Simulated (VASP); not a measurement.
Given:

```yaml
crystal:
  lattice:
    - [0.00000, 2.52559, 2.52559]
    - [2.52559, 0.00000, 2.52559]
    - [2.52559, 2.52559, 0.00000]
  atoms:
    - { symbol: Gd, position: [0.00000, 0.00000, 0.00000] }
    - { symbol: N, position: [0.50000, 0.50000, 0.50000] }
```

Calculation: rev-vdW-DF2, VASP's PBE PAW potentials (set 64) (plane waves; VASP). Numerical set-up: 520 eV cut-off, 13×13×13 Γ-centred mesh, first-order Methfessel-Paxton smearing of 0.10 eV, potentials Gd_3 N.

The 4f electrons are frozen in the core of the lanthanide potential, so 4f levels, which can set the real gap, and their magnetism are missing.

**Question.** The job: GdN (rock salt), 2 atoms, rev-vdW-DF2, static run, 520 eV, 13×13×13 Γ-centred mesh. Roughly how much core time does it take on a busy server core?

**Answer.** About 30 core-seconds (one run on a shared machine, a rough figure). It had 84 irreducible k-points, 11 bands, up to 893 plane waves and 14 electronic steps.

The compound is GdN in the rock salt structure. This cell is one point of a volume scan, at 1.06 of the reference volume.
